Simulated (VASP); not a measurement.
Level of theory: PBE GGA, VASP's PBE PAW potentials (set 64) (plane waves; VASP).

The input files of a VASP run:

**INCAR**
```
SYSTEM  =  YN
PREC  =  Accurate; ENCUT  =  520; LREAL  =  .False.
LASPH  =  .True.
EDIFF  =  1E-6; NELM  =  100; ALGO  =  Normal
LMAXMIX  =  4
ISMEAR  =  -1; SIGMA  =  0.2
GGA  =  PE
ISIF  =  2
LWAVE  =  .False.; LCHARG  =  .False.
```

File KPOINTS:
```
Automatic mesh
0
G
  8 8 8
```

File POSCAR:
```
YN
1
    0.0000000000     2.4888000000     2.4888000000
    2.4888000000     0.0000000000     2.4888000000
    2.4888000000     2.4888000000     0.0000000000
Y N
1 1
Direct
  0.0000000000   0.0000000000   0.0000000000
  0.5000000000   0.5000000000   0.5000000000
```

POTCAR, in this order: Y_sv N (PBE.64 set). Program: vasp_std.

Task: Predict the energy per atom (σ→0) and the pressure.

Result: 
The energy per atom (σ→0) comes out as -9.098 eV/atom. The pressure is -6.49 GPa.

**OSZICAR**
```
...
DAV:   8    -0.182200412966E+02    0.13279E-01   -0.32485E-01   824   0.534E+00    0.855E+00
DAV:   9    -0.182051954040E+02    0.14846E-01   -0.55659E-02   832   0.201E+00    0.714E-01
DAV:  10    -0.182053512024E+02   -0.15580E-03   -0.77110E-04   884   0.282E-01    0.621E-01
DAV:  11    -0.182055992425E+02   -0.24804E-03   -0.90692E-04   832   0.326E-01    0.822E-02
DAV:  12    -0.182055924792E+02    0.67633E-05   -0.11596E-04   852   0.914E-02    0.135E-01
DAV:  13    -0.182055909555E+02    0.15237E-05   -0.85106E-06   912   0.254E-02    0.368E-02
DAV:  14    -0.182055904722E+02    0.48335E-06   -0.81789E-07   424   0.907E-03
   1 F= -.18205590E+02 E0= -.18196956E+02  d E =-.172694E-01
```

The compound is YN in the rock salt structure. The cell was not relaxed at this level. The Fermi smearing of 0.2 eV leaves states near the band edges partly filled, so these occupations can't tell whether YN is a metal or a narrow-gap semiconductor. The run is one of a series of settings (ISMEAR = -1, SIGMA = 0.2 against the base run), some of them coarse on purpose.
